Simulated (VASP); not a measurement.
Data:

```xyz
2
Lattice="1.5687 0.9057 2.9090 -1.5687 0.9057 2.9090 0.0000 -1.8114 2.9090" Properties=species:S:1:pos:R:3 pbc="T T T"
S      0.0000     0.0000     1.9857
S      0.0000     0.0000     6.7412
```

All values below come from r2SCAN meta-GGA, VASP's PBE PAW potentials (set 64) (plane waves; VASP). Numerical set-up: 400 eV cut-off, 9×9×9 Γ-centred mesh, Gaussian smearing of 0.050 eV, potentials S.

Energy and stress use the plane-wave basis of the starting cell.

Task: The ions, cell shape and volume are relaxed. What does this cell relax into?

Result: 
```xyz
2
Lattice="1.7877 1.0321 3.0592 -1.7877 1.0321 3.0592 0.0000 -2.0642 3.0592" Properties=species:S:1:pos:R:3 pbc="T T T"
S      0.0000     0.0000     2.2948
S      0.0000     0.0000     6.8830
```
Space group R-3m (166), at a tolerance of 0.03 Å.

Task: How do energy and volume change from the first to the last step?

Result: The energy (σ→0) changes by -1182.6 meV/atom and the volume by +36.6 %, in 12 ionic steps.

```tsv
step	E(σ→0) (eV)	max force (eV/Å)	pressure (GPa)	volume (Å³)
1	-12.2864	3.974	54.86	24.80
2	-14.1408	0.025	-13.89	43.32
3	-14.5299	0.747	-5.98	36.82
4	-14.5423	0.946	-3.91	35.87
5	-14.5426	1.021	-3.13	35.55
6	-14.6383	0.386	-1.22	34.32
7	-14.6511	0.021	0.38	33.70
8	-14.6511	0.008	0.23	33.74
9	-14.6514	0.003	-0.02	33.86
10	-14.6514	0.009	-0.19	33.93
11	-14.6515	0.007	-0.07	33.89
12	-14.6515	0.006	-0.02	33.87
```

The structure was generated: S was put into the A7 type (R-3m), which need not be its known phase. This run relaxes it. Symmetry was kept, so distortions that lower it aren't found.
